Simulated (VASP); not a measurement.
The cell holds one AuAl2 (fluorite) (111) slab, with vacuum along c, ions free to move until forces fall under 0.03 eV/Å, no reconstruction beyond this cell, dipole correction on.

Consider the following.

```xyz
9
Lattice="4.2826 0.0000 0.0000 -2.1413 3.7088 0.0000 0.0000 0.0000 25.6312" Properties=species:S:1:pos:R:3 pbc="T T T"
Al     2.1413     1.2363     8.5749
Al     0.0000     2.4725    11.9311
Al     0.0000     0.0000    10.1721
Al     0.0000     0.0000    15.4591
Al     2.1413     1.2363    13.7001
Al     0.0000     2.4725    17.0563
Au     0.0000     2.4725     9.3043
Au     0.0000     0.0000    12.8156
Au     2.1413     1.2363    16.3269
```

The numbers are results of PBE GGA, VASP's PBE PAW potentials (set 64) (plane waves; VASP), not measurements. Numerical set-up: 400 eV cut-off, 8×8×1 Γ-centred mesh, first-order Methfessel-Paxton smearing of 0.10 eV, potentials Al Au.

Slab and bulk use different k-meshes, so the surface energy is good to a few per cent at best. Unless said otherwise, spin-orbit coupling is left out, though it shifts the bands of the heavy elements here.

Q: Predict its surface energy, work function, band gap (on the k-mesh).

A: 
```json
{
 "surface_energy": "1.04 J/m²",
 "work_function": "4.21 eV",
 "band gap (on the k-mesh)": "none (metal, semimetal or under 0.01 eV)"
}
```

The cell is a thin slab with vacuum, built from AuAl2 (fluorite): (111) face.
